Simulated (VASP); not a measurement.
Energy against volume of Ag$_{2}$O (cuprite). These are PW91 GGA, VASP's PBE PAW potentials (set 64) (plane waves; VASP) values and carry that method's errors. Run with 520 eV cut-off, 7×7×7 Γ-centred mesh, first-order Methfessel-Paxton smearing of 0.10 eV, potentials Ag O.

```csv
V (Å³/atom),E (eV/atom)
17.942,-3.61551
18.497,-3.61976
19.052,-3.61651
19.607,-3.60702
```

Question: Fit these four points and predict the energy of the run at 17.387 Å³/atom.

Answer: A cubic in V^(−2/3), the third-order Birch-Murnaghan form, passes through the four points with V0 = 18.52 Å³/atom and B0 = 72 GPa, and gives -3.6023 eV/atom there. The run gave -3.6022 eV/atom, +0.0 meV/atom from the fit; all five points give B0 = 72 GPa.

The compound is Ag2O in the cuprite structure. It was relaxed first.
